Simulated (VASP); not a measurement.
Method: PBEsol GGA, VASP's PBE PAW potentials (set 64) (plane waves; VASP).

Input for VASP

**KPOINTS**
```
k-points along high-symmetry lines
10
Line-mode
Reciprocal
  0.000000   0.000000   0.000000 ! GAMMA
  0.000000   0.000000   0.500000 ! X

  0.000000   0.000000   0.500000 ! X
  0.250000   0.250000   0.250000 ! P

  0.250000   0.250000   0.250000 ! P
  0.000000   0.500000  -0.000000 ! N

  0.000000   0.500000  -0.000000 ! N
  0.000000   0.000000   0.000000 ! GAMMA

  0.000000   0.000000   0.000000 ! GAMMA
  0.500000   0.500000  -0.500000 ! M

  0.500000   0.500000  -0.500000 ! M
  0.291803   0.708197  -0.291803 ! S

 -0.291803   0.291803   0.291803 ! S_0
  0.000000   0.000000   0.000000 ! GAMMA

  0.000000   0.000000   0.500000 ! X
 -0.083607   0.083607   0.500000 ! R

  0.500000   0.500000  -0.083607 ! G
  0.500000   0.500000  -0.500000 ! M
```

**INCAR**
```
ALGO = Normal
LASPH = T   ! aspherical one-centre terms
EDIFF = 1E-7
LWAVE = F
NELM = 100   ! most electronic steps
LMAXMIX = 4   ! l cut-off of mixed one-centre charges
GGA = PS   ! PBEsol
LREAL = F   ! projection in real space or not
ISMEAR = 0   ! Gaussian
ICHARG = 11
LORBIT = 11
LCHARG = F
PREC = Accurate
SYSTEM = MoSi2
ENCUT = 520
SIGMA = 0.05   ! width (eV)
```

POSCAR:
```
MoSi2
4.5178470
 -0.3532784723   0.3532784723   0.8662498101
  0.3532784723  -0.3532784723   0.8662498101
  0.3532784723   0.3532784723  -0.8662498101
Si Mo
2 1
Cart
  0.0000000000  -0.0000000000   1.1519877213
 -0.0000000000   0.0000000000   0.5805118990
  0.0000000000   0.0000000000   0.0000000000
```

POTCAR, in this order: Si Mo_sv (PBE.64 set). Program: vasp_std. Read from the step before: CHGCAR.

What VASP printed:

File OSZICAR:
```
       N       E                     dE             d eps       ncg     rms          rms(c)
DAV:   1     0.124471958296E+03    0.12447E+03   -0.11609E+04  2700   0.140E+03
DAV:   2    -0.211220671347E+02   -0.14559E+03   -0.14352E+03  3372   0.337E+02
DAV:   3    -0.240873455222E+02   -0.29653E+01   -0.29267E+01  3617   0.439E+01
DAV:   4    -0.241022625659E+02   -0.14917E-01   -0.14914E-01  3106   0.363E+00
DAV:   5    -0.241024044940E+02   -0.14193E-03   -0.14192E-03  3618   0.321E-01
DAV:   6    -0.241024069107E+02   -0.24167E-05   -0.24157E-05  3169   0.385E-02
DAV:   7    -0.241024069754E+02   -0.64689E-07   -0.64266E-07  3645   0.506E-03
   1 F= -.24102407E+02 E0= -.24102027E+02  d E =-.760339E-03
```

File OUTCAR:
```
 val. band max:       12.4480520418   @ k =  -0.0324   0.0324   0.0324

 cond. band min:      12.4768027173   @ k =   0.5000   0.5000  -0.2687



 k-point     1 :       0.0000    0.0000    0.0000
  band No.  band energies     occupation
      1     -48.2985      2.00000
      2     -22.4897      2.00000
      3     -22.4038      2.00000
      4     -22.4038      2.00000
      5      -1.1775      2.00000
      6       5.8508      2.00000
      7       8.9094      2.00000
      8       9.1785      2.00000
      9       9.6729      2.00000
     10       9.6729      2.00000
     11      12.6941      0.00000
     12      15.4455      0.00000
     13      15.5289      0.00000
     14      15.8621      0.00000
     15      15.8621      0.00000

 k-point     2 :       0.0000    0.0000    0.0556
  band No.  band energies     occupation
      1     -48.2973      2.00000
      2     -22.4880      2.00000
      3     -22.4119      2.00000
      4     -22.4107      2.00000
      5      -1.0806      2.00000
      6       5.9382      2.00000
      7       8.5134      2.00000
      8       9.2068      2.00000
      9       9.4191      2.00000
     10      10.1042      2.00000
     11      12.3171      1.99992
     12      15.2003      0.00000
     13      15.6527      0.00000
     14      15.7293      0.00000
     15      15.9103      0.00000

 k-point     3 :       0.0000    0.0000    0.1111
  band No.  band energies     occupation
      1     -48.2940      2.00000
      2     -22.4834      2.00000
      3     -22.4347      2.00000
      4     -22.4304      2.00000
      5      -0.7943      2.00000
      6       6.1826      2.00000
      7       7.9728      2.00000
      8       8.8083      2.00000
      9       9.2946      2.00000
     10      10.6837      2.00000
     11      11.4198      2.00000
     12      14.7343      0.00000
     13      15.6649      0.00000
     14      15.9730      0.00000
     15      16.0250      0.00000

...
```

The density is held fixed in this step, so its total energy and stress have no physical meaning.

The compound is MoSi2 in the MoSi2 type structure. It was relaxed first. It is a metal here: band 11 is empty at Γ and filled at the next k-points. The "val. band max" and "cond. band min" that VASP prints are only the nearest filled and empty levels on the path, so their difference is no band gap.
